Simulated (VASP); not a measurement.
VASP runs on RbAu5 (space group P6/mmm) share one base input (PBEsol GGA, plane waves, VASP's PBE PAW potentials (set 64)) and change the settings named in each case.

**KPOINTS**
```
Regular mesh
0
Gamma
5 5 6
0 0 0
```

INCAR:
```
LWAVE = F
EDIFF = 1E-6   ! SCF stop (eV)
ISMEAR = -1   ! Fermi-Dirac
ALGO = Normal   ! blocked Davidson
LMAXMIX = 6   ! l cut-off of mixed one-centre charges
ISIF = 2
ENCUT = 300   ! plane-wave cut-off (eV)
SIGMA = 0.1
LASPH = T
GGA = PS   ! PBEsol
NELM = 100   ! most electronic steps
LCHARG = F
PREC = Accurate
SYSTEM = RbAu5
LREAL = F   ! projection in real space or not
```

**POSCAR**
```
RbAu5
1
    5.8182200000     0.0000000000     0.0000000000
   -2.9091100000     5.0387260000     0.0000000000
    0.0000000000     0.0000000000     4.5008300000
Rb Au
1 5
Direct
  0.0000000000   0.0000000000   0.0000000000
  0.6666670000   0.3333330000   0.0000000000
  0.3333330000   0.6666670000   0.0000000000
  0.5000000000   0.0000000000   0.5000000000
  0.5000000000   0.5000000000   0.5000000000
  0.0000000000   0.5000000000   0.5000000000
```

POTCAR, in this order: Rb_sv Au (PBE.64 set). Program: vasp_std.

```
change                                                                                                                                                              E(σ→0) (eV/atom)  pressure (GPa)  −TS (eV)
------------------------------------------------------------------------------------------------------------------------------------------------------------------  ----------------  --------------  --------
base run                                                                                                                                                                     -3.5914           -3.62   -0.0449
GGA removed, POTCAR Rb_sv Au (LDA.64 set)                                                                                                                                    -4.0251               …         …
GGA_COMPAT = .FALSE., LNONCOLLINEAR = .TRUE., LSORBIT = .TRUE., MAGMOM = 0.0 0.0 0.0 0.0 0.0 0.0 0.0 0.0 0.0 0.0 0.0 0.0 0.0 0.0 0.0 0.0 0.0 0.0, program vasp_ncl           -3.8294           -4.40   -0.0458
KPOINTS 3×3×3 Γ-centred mesh                                                                                                                                                 -3.5693           -3.19   -0.0897
```

Task: What belongs in the gaps?

Result: 
- GGA removed, POTCAR Rb_sv Au (LDA.64 set), pressure (GPa): -6.50
- GGA removed, POTCAR Rb_sv Au (LDA.64 set), −TS (eV): -0.0451

Energies of different potentials or functionals have different zeros.  Unless said otherwise, spin-orbit coupling is left out, though it shifts the bands of the heavy elements here. At 300 eV the pressure can carry a Pulay error.

Left out are runs that ran out of time, are held back, or changed the cell or the kind of run, fixed moments of cells without a moment, rows past the twelfth, gaps on odd meshes, pressures of charged cells and columns that move by less than the noise.

The structure comes from a computed database's RbAu5 entry (P6/mmm); how it stands against other phases isn't given here. The cell was not relaxed at this level.
